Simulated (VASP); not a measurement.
Set up this calculation in VASP 6.6.1, as the native input.

| Item | Value |
| --- | --- |
| Task | single point |
| Functional | PBE |
| Potentials or basis | VASP PAW PBE potentials, release 64 (N, Ca_sv, C, H, Hf_pv) |
| Cutoff | 520 eV |
| k mesh | 4 × 4 × 1 |
| Occupations | fermi-dirac, width 0.1 eV |
| Spin | no spin polarisation |
| Dipole correction | no |
| Further INCAR settings | ALGO = Normal; EDIFF = 1e-07; NBANDS = 49 |

The structure of CaHfH2CN2 (an interface model) lies in POSCAR:

```
CaHfH2CN2
1.0
   -3.5414820000      0.0042830000     -0.0081040000
    1.6658640000      4.0024710000      0.0859050000
   -0.0295740000     -0.2602490000    -13.2444690000
N Ca C H Hf
4 2 2 4 2
Direct
    0.9822818338      0.1651519848      0.7313962507
    0.4496681869      0.0483410709      0.4112010552
    0.7122057149      0.5903041789      0.8011010004
    0.1373200058      0.4549827459      0.4715306783
    0.1214755541      0.4443663207      0.9308300583
    0.5634777250      0.3075643038      0.6043849616
    0.8350172232      0.8714821391      0.7672704503
    0.2974208479      0.7507279240      0.4468128533
    0.3754644008      0.4916747223      0.3324813213
    0.7506296261      0.0735837701      0.1345859250
    0.1106762397      0.7326402501      0.1638637638
    0.4787809805      0.3506611492      0.0144234929
    0.0316719303      0.7997387499      0.3216143198
    0.4225443946      0.4101099520      0.1732953730
```

The cell was built by a generator and needn't be a form met in nature.

One way to write it, as run:

INCAR

```
ALGO = Normal
EDIFF = 1E-7
ENCUT = 520
GGA = PE
ISIF = 2
ISMEAR = -1
LASPH = T
LCHARG = T
LELF = T
LREAL = F
LVHAR = T
LWAVE = F
NBANDS = 49
NELM = 100
PREC = Accurate
SIGMA = 0.1
```

KPOINTS

```
k-points
0
Gamma
  4 4 1
```

Potentials or basis: VASP PAW PBE potentials, release 64 (N, Ca_sv, C, H, Hf_pv).

Command:

```console
$ cat potpaw_PBE.64/N/POTCAR potpaw_PBE.64/Ca_sv/POTCAR potpaw_PBE.64/C/POTCAR potpaw_PBE.64/H/POTCAR potpaw_PBE.64/Hf_pv/POTCAR > POTCAR
$ mpirun -np 1 vasp_std > vasp.out
```

It gave:

```json
{
  "Pressure": "4.1 GPa",
  "Largest force": "9.371 eV/Å",
  "Band gap on the k mesh": "none (metal or under the smearing width)"
}
```

Caveat: the k mesh is coarse (spacing up to 0.48 Å⁻¹), so the values aren't converged; the standard files for N, O and F lose accuracy on very short bonds.

Wall time 110 s on 1 thread of AMD EPYC 9R14 (Zen 4), with other jobs on the host, peak memory 0.3 GiB.
